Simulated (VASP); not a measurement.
VASP runs on TeRh (a trial cell in the CsCl structure, space group Pm-3m) share one base input (PBE GGA, plane waves, VASP's PBE PAW potentials (set 64)) and change the settings named in each case.

**KPOINTS**
```
Automatic
0
G
7 7 7
0 0 0
```

### POSCAR
```
TeRh
1
    3.2648550000     0.0000000000     0.0000000000
    0.0000000000     3.2648550000     0.0000000000
    0.0000000000     0.0000000000     3.2648550000
Rh Te
1 1
Direct
  0.0000000000   0.0000000000   0.0000000000
  0.5000000000   0.5000000000   0.5000000000
```

**INCAR**
```
SYSTEM = TeRh
PREC = Accurate
ENCUT = 400
EDIFF = 1E-6
NELM = 100
ALGO = Normal
LREAL = .FALSE.
LASPH = .TRUE.
ISMEAR = 0
SIGMA = 0.05
GGA = PE
LMAXMIX = 4
LWAVE = .FALSE.
LCHARG = .FALSE.
ISIF = 2
```

POTCAR, in this order: Rh_pv Te (PBE.64 set). Program: vasp_std.

| change | E(σ→0) (eV/atom) | −TS (eV) |
|---|---|---|
| base run | -5.1294 | -0.0028 |
| NELECT = 20.5 | -8.1613 | -0.0020 |
| NELECT = 20.9 | -5.7439 | -0.0036 |
| NELECT = 20.98 | -5.2526 | -0.0032 |
| NELECT = 21.02 | -5.0061 | -0.0022 |
| NELECT = 21.1 | -4.5094 | -0.0021 |
| NELECT = 21.5 | -1.9763 | -0.0004 |
 Charged cells carry a uniform compensating background. Their total energies depend on the arbitrary zero of the average potential: the slope with NELECT is the Fermi level on that scale, and says nothing of stability or electron affinity. The small changes in −TS depend on which few levels of the 7×7×7 mesh lie near the Fermi level, and are not a converged trend. Unless said otherwise, spin-orbit coupling is left out, though it shifts the bands of the heavy elements here.

Left out are runs that ran out of time, are held back, or changed the cell or the kind of run, fixed moments of cells without a moment, rows past the twelfth, gaps on odd meshes, pressures of charged cells and columns that move by less than the noise.

The structure was generated: TeRh was put into the CsCl type (Pm-3m), which need not be its known phase. The cell was not relaxed at this level. The neutral cell's electron count is odd and the run is not spin-polarised, which forces a metal.
